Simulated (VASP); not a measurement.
All values below come from PBE GGA, VASP's PBE PAW potentials (set 64) (plane waves; VASP).

The input files of a VASP run:

### POSCAR
```
Ge(100) film of 3 layers, H-ended
1
    4.0729350000     0.0000000000     0.0000000000
    0.0000000000     4.0729350000     0.0000000000
    0.0000000000     0.0000000000    18.8020000000
Ge H
3 4
Direct
  0.0000000000   0.0000000000   0.4234120000
  0.5000000000   0.0000000000   0.5000000000
  0.5000000000   0.5000000000   0.5765880000
  0.0000000000   0.2968380000   0.3723010000
  0.0000000000  -0.2968380000   0.3723010000
  0.7968380000   0.5000000000   0.6276990000
  0.2031620000   0.5000000000   0.6276990000
```

KPOINTS:
```
Automatic mesh
0
G
8 8 1
0 0 0
```

**INCAR**
```
# general
SYSTEM  = Ge(100) film of 3 layers, H-ended
PREC    = Normal
ENCUT   = 350
LREAL   = .False.
LASPH   = .True.
SYMPREC = 1E-4

# electronic loop
EDIFF   = 1E-5
NELM    = 100
NELMIN  = 4
ALGO    = Normal
LMAXMIX = 4

# smearing
ISMEAR  = 0
SIGMA   = 0.05

# functional
GGA     = PE

# ions
IBRION  = 2
NSW     = 60
ISIF    = 2
EDIFFG  = -0.03

# output
LWAVE   = .True.
LCHARG  = .False.
```

POTCAR, in this order: Ge H (PBE.64 set). Program: vasp_std.

What VASP printed:

**OUTCAR**
```
 ion  position               nearest neighbor table
   1  0.000  0.000  0.423-   4 1.54   5 1.54   2 2.49   2 2.49
   2  0.500  0.000  0.500-   1 2.49   3 2.49   3 2.49   1 2.49
   3  0.500  0.500  0.577-   6 1.54   7 1.54   2 2.49   2 2.49
   4  0.000  0.297  0.372-   1 1.54
   5  0.000  0.703  0.372-   1 1.54
   6  0.797  0.500  0.628-   3 1.54
   7  0.203  0.500  0.628-   3 1.54
  LATTYP: Found a simple tetragonal cell.
 ALAT       =     4.0729350000
 C/A-ratio  =     4.6163270467
 Subroutine PRICEL returns:
 Original cell was already a primitive cell.
 Subroutine GETGRP returns: Found  8 space group operations
The static configuration has the point symmetry C_2v.
 The point group associated with its full space group is D_2d.
The dynamic configuration has the point symmetry C_2v.
 Subroutine INISYM returns: Found  8 space group operations
 Subroutine IBZKPT returns following result:
 Found     15 irreducible k-points:

 Following reciprocal coordinates:
            Coordinates               Weight
  0.000000  0.000000  0.000000      1.000000
  0.125000  0.000000  0.000000      4.000000
  0.250000  0.000000  0.000000      4.000000
  0.375000  0.000000  0.000000      4.000000
  0.500000  0.000000  0.000000      2.000000
  0.125000  0.125000  0.000000      4.000000
  0.250000  0.125000  0.000000      8.000000
  0.375000  0.125000  0.000000      8.000000
  0.500000  0.125000  0.000000      4.000000
  0.250000  0.250000  0.000000      4.000000
  0.375000  0.250000  0.000000      8.000000
  0.500000  0.250000  0.000000      4.000000
  0.375000  0.375000  0.000000      4.000000
  0.500000  0.375000  0.000000      4.000000
  0.500000  0.500000  0.000000      1.000000
   k-points           NKPTS =     15   k-points in BZ     NKDIM =     15   number of bands    NBANDS=     12
   number of dos      NEDOS =    301   number of ions     NIONS =      7
...
```

OSZICAR:
```
       N       E                     dE             d eps       ncg     rms          rms(c)
DAV:   1     0.705218506043E+02    0.70522E+02   -0.39228E+03   360   0.665E+02
DAV:   2    -0.182764089135E+02   -0.88798E+02   -0.84441E+02   612   0.138E+02
DAV:   3    -0.266049073571E+02   -0.83285E+01   -0.82504E+01   456   0.537E+01
DAV:   4    -0.267832194838E+02   -0.17831E+00   -0.17806E+00   436   0.905E+00
DAV:   5    -0.267881866253E+02   -0.49671E-02   -0.49654E-02   480   0.138E+00    0.678E+00
DAV:   6    -0.260572645860E+02    0.73092E+00   -0.43078E-01   428   0.498E+00    0.382E+00
DAV:   7    -0.257505573161E+02    0.30671E+00   -0.94190E-01   448   0.672E+00    0.674E-01
DAV:   8    -0.257370068147E+02    0.13551E-01   -0.10105E-01   432   0.261E+00    0.312E-01
DAV:   9    -0.257342328987E+02    0.27739E-02   -0.14922E-02   452   0.838E-01    0.124E-01
DAV:  10    -0.257335699539E+02    0.66294E-03   -0.13353E-03   468   0.230E-01    0.699E-02
DAV:  11    -0.257328750513E+02    0.69490E-03   -0.16437E-03   440   0.273E-01    0.500E-02
DAV:  12    -0.257338083637E+02   -0.93331E-03   -0.53939E-04   396   0.137E-01    0.269E-02
DAV:  13    -0.257340188416E+02   -0.21048E-03   -0.23633E-04   412   0.109E-01    0.156E-02
DAV:  14    -0.257341154865E+02   -0.96645E-04   -0.60574E-05   424   0.531E-02    0.710E-03
DAV:  15    -0.257342878236E+02   -0.17234E-03   -0.27890E-05   384   0.309E-02    0.388E-03
DAV:  16    -0.257344840233E+02   -0.19620E-03   -0.24211E-05   364   0.228E-02    0.334E-03
DAV:  17    -0.257345352968E+02   -0.51273E-04   -0.29749E-06   328   0.897E-03    0.205E-03
DAV:  18    -0.257345862004E+02   -0.50904E-04   -0.47699E-06   300   0.967E-03    0.143E-03
DAV:  19    -0.257345933073E+02   -0.71069E-05   -0.57638E-07   316   0.476E-03
   1 F= -.25734593E+02 E0= -.25734593E+02  d E =-.257346E+02
       N       E                     dE             d eps       ncg     rms          rms(c)
DAV:   1    -0.257387074293E+02   -0.41212E-02   -0.20478E-01   372   0.319E+00    0.165E-01
DAV:   2    -0.257400562472E+02   -0.13488E-02   -0.16276E-02   452   0.839E-01    0.931E-02
DAV:   3    -0.257400013820E+02    0.54865E-04   -0.24471E-04   524   0.107E-01    0.534E-02
DAV:   4    -0.257399628040E+02    0.38578E-04   -0.83245E-05   432   0.610E-02    0.751E-03
DAV:   5    -0.257399580467E+02    0.47573E-05   -0.87818E-06   320   0.244E-02
   2 F= -.25739958E+02 E0= -.25739958E+02  d E =-.536474E-02
       N       E                     dE             d eps       ncg     rms          rms(c)
DAV:   1    -0.257401839899E+02   -0.22119E-03   -0.63853E-03   380   0.564E-01    0.294E-02
DAV:   2    -0.257402360509E+02   -0.52061E-04   -0.49443E-04   452   0.146E-01    0.165E-02
DAV:   3    -0.257402426542E+02   -0.66033E-05   -0.64500E-06   308   0.185E-02    0.953E-03
DAV:   4    -0.257402542021E+02   -0.11548E-04   -0.40206E-06   288   0.137E-02    0.103E-03
DAV:   5    -0.257402576491E+02   -0.34470E-05   -0.85217E-07   296   0.699E-03
   3 F= -.25740258E+02 E0= -.25740258E+02  d E =-.566434E-02
       N       E                     dE             d eps       ncg     rms          rms(c)
DAV:   1    -0.257430071728E+02   -0.27530E-02   -0.52142E-02   364   0.191E+00    0.586E-02
DAV:   2    -0.257430633546E+02   -0.56182E-04   -0.10146E-03   440   0.230E-01    0.359E-02
DAV:   3    -0.257430487502E+02    0.14604E-04   -0.42330E-05   448   0.458E-02    0.133E-02
DAV:   4    -0.257430512268E+02   -0.24767E-05   -0.12860E-05   292   0.249E-02
   4 F= -.25743051E+02 E0= -.25743051E+02  d E =-.279358E-02
       N       E                     dE             d eps       ncg     rms          rms(c)
DAV:   1    -0.257488089781E+02   -0.57602E-02   -0.47127E-01   364   0.574E+00    0.177E-01
DAV:   2    -0.257493185341E+02   -0.50956E-03   -0.92623E-03   440   0.695E-01    0.108E-01
DAV:   3    -0.257491678121E+02    0.15072E-03   -0.38595E-04   456   0.138E-01    0.402E-02
DAV:   4    -0.257491793691E+02   -0.11557E-04   -0.13113E-04   444   0.741E-02    0.122E-02
DAV:   5    -0.257491756307E+02    0.37385E-05   -0.15318E-05   364   0.301E-02
   5 F= -.25749176E+02 E0= -.25749176E+02  d E =-.891798E-02
       N       E                     dE             d eps       ncg     rms          rms(c)
DAV:   1    -0.257496959900E+02   -0.51662E-03   -0.18915E+00   372   0.115E+01    0.356E-01
DAV:   2    -0.257517147180E+02   -0.20187E-02   -0.36813E-02   436   0.138E+00    0.216E-01
DAV:   3    -0.257510862950E+02    0.62842E-03   -0.16190E-03   472   0.279E-01    0.784E-02
DAV:   4    -0.257511199842E+02   -0.33689E-04   -0.49309E-04   436   0.144E-01    0.241E-02
DAV:   5    -0.257511053854E+02    0.14599E-04   -0.59072E-05   436   0.567E-02    0.611E-03
DAV:   6    -0.257511075037E+02   -0.21183E-05   -0.12942E-05   284   0.249E-02
   6 F= -.25751108E+02 E0= -.25751108E+02  d E =-.108499E-01
       N       E                     dE             d eps       ncg     rms          rms(c)
DAV:   1    -0.257518601281E+02   -0.75474E-03   -0.26066E-01   364   0.426E+00    0.132E-01
DAV:   2    -0.257521214541E+02   -0.26133E-03   -0.52238E-03   436   0.523E-01    0.813E-02
DAV:   3    -0.257520256031E+02    0.95851E-04   -0.20513E-04   468   0.101E-01    0.313E-02
DAV:   4    -0.257520289395E+02   -0.33364E-05   -0.80022E-05   416   0.571E-02
   7 F= -.25752029E+02 E0= -.25752029E+02  d E =-.117713E-01
       N       E                     dE             d eps       ncg     rms          rms(c)
DAV:   1    -0.257532986498E+02   -0.12730E-02   -0.75698E-02   384   0.238E+00    0.544E-02
DAV:   2    -0.257532976590E+02    0.99087E-06   -0.78611E-04   436   0.210E-01    0.311E-02
DAV:   3    -0.257532833046E+02    0.14354E-04   -0.78832E-05   444   0.587E-02    0.760E-03
DAV:   4    -0.257532844037E+02   -0.10991E-05   -0.11297E-05   300   0.228E-02
   8 F= -.25753284E+02 E0= -.25753284E+02  d E =-.125546E-02
       N       E                     dE             d eps       ncg     rms          rms(c)
DAV:   1    -0.257536363114E+02   -0.35301E-03   -0.51413E-02   384   0.196E+00    0.458E-02
DAV:   2    -0.257536341957E+02    0.21157E-05   -0.50833E-04   440   0.170E-01    0.262E-02
DAV:   3    -0.257536238068E+02    0.10389E-04   -0.57343E-05   436   0.504E-02    0.584E-03
DAV:   4    -0.257536249776E+02   -0.11708E-05   -0.84576E-06   268   0.200E-02
   9 F= -.25753625E+02 E0= -.25753625E+02  d E =-.159604E-02
```

File OUTCAR:
```
------------------------ aborting loop because EDIFF is reached ----------------------------------------
  FORCE on cell =-STRESS in cart. coord.  units (eV):
  Direction    XX          YY          ZZ          XY          YZ          ZX
  --------------------------------------------------------------------------------------
  Total        1.9964722      1.9964722     -0.3747042      0.0000000      0.0000000      0.0000000
  in kB       10.2554531     10.2554531     -1.9247759      0.0000000      0.0000000      0.0000000
  external PRESSURE =       6.1953768 kB  Pullay stress =       0.0000000 kB
  volume of cell :      311.90
      direct lattice vectors                 reciprocal lattice vectors
     4.072935000  0.000000000  0.000000000     0.245523192  0.000000000  0.000000000
     0.000000000  4.072935000  0.000000000     0.000000000  0.245523192  0.000000000
     0.000000000  0.000000000 18.802000000     0.000000000  0.000000000  0.053185831
 POSITION                                       TOTAL-FORCE (eV/Angst)
 -----------------------------------------------------------------------------------
      0.00000      0.00000      8.00232         0.000000      0.000000      0.026541
      2.03647      0.00000      9.40100         0.000000      0.000000     -0.000000
      2.03647      2.03647     10.79968         0.000000      0.000000     -0.026541
      0.00000      1.22330      7.05424         0.000000      0.012450     -0.007874
      0.00000      2.84963      7.05424         0.000000     -0.012450     -0.007874
      3.25977      2.03647     11.74776         0.012450     -0.000000      0.007874
      0.81316      2.03647     11.74776        -0.012450      0.000000      0.007874
 -----------------------------------------------------------------------------------
    total drift:                                0.000000      0.000000      0.000000
  FREE ENERGIE OF THE ION-ELECTRON SYSTEM (eV)
  ---------------------------------------------------
  free  energy   TOTEN  =       -25.7536249776 eV

  energy  without entropy=      -25.7536249776  energy(sigma->0) =      -25.75362498

 reached required accuracy - stopping structural energy minimisation
```
(Selected blocks of OUTCAR.)

### CONTCAR
```
Ge(100) film of 3 layers, H-ended
   1.00000000000000
     4.0729350000000002    0.0000000000000000    0.0000000000000000
     0.0000000000000000    4.0729350000000002    0.0000000000000000
     0.0000000000000000    0.0000000000000000   18.8019999999999996
  Ge              H
     3     4
Direct
     0.0000000000000000    0.0000000000000000    0.4256098936193191
     0.5000000000000000    0.0000000000000000    0.5000000000000000
     0.5000000000000000    0.5000000000000000    0.5743901063806809
     0.0000000000000000    0.3003496940459540    0.3751855742704995
     0.0000000000000000    0.6996503059540461    0.3751855742704995
     0.8003496940459539    0.5000000000000000    0.6248144257295004
     0.1996503059540460    0.5000000000000000    0.6248144257295004
```

File OUTCAR:
```
 val. band max:       -3.5034335862   @ k =   0.1250   0.0000   0.0000

 cond. band min:      -1.4801118395   @ k =   0.0000   0.0000   0.0000


 Fermi energy:        -3.2298932218

 k-point     1 :       0.0000    0.0000    0.0000
  band No.  band energies     occupation
      1     -14.0297      2.00000
      2     -12.1807      2.00000
      3      -9.2774      2.00000
      4      -5.1745      2.00000
      5      -5.1664      2.00000
      6      -5.1664      2.00000
      7      -3.5037      2.00000
      8      -3.5037      2.00000
      9      -1.4801      0.00000
     10      -0.8352      0.00000
     11       0.5244      0.00000
     12       1.4782      0.00000

 k-point     2 :       0.1250    0.0000    0.0000
  band No.  band energies     occupation
      1     -13.9238      2.00000
      2     -12.1214      2.00000
      3      -9.2932      2.00000
      4      -6.0139      2.00000
      5      -5.1037      2.00000
      6      -4.7375      2.00000
      7      -4.3661      2.00000
      8      -3.5034      2.00000
      9      -1.1618      0.00000
     10       0.0017      0.00000
     11       0.8838      0.00000
     12       1.1202      0.00000

 k-point     3 :       0.2500    0.0000    0.0000
  band No.  band energies     occupation
      1     -13.6212      2.00000
      2     -12.0005      2.00000
      3      -9.3636      2.00000
      4      -6.9847      2.00000
      5      -5.5137      2.00000
      6      -4.9373      2.00000
      7      -4.5768      2.00000
      8      -3.5149      2.00000
      9      -1.0266      0.00000
     10       0.2368      0.00000
     11       1.2907      0.00000
     12       1.9065      0.00000

 k-point     4 :       0.3750    0.0000    0.0000
  band No.  band energies     occupation
      1     -13.1891      2.00000
      2     -11.9977      2.00000
      3      -9.4143      2.00000
      4      -7.8179      2.00000
      5      -6.1698      2.00000
      6      -4.7410      2.00000
...
```

The cell is a thin slab with vacuum, built from Ge (diamond).
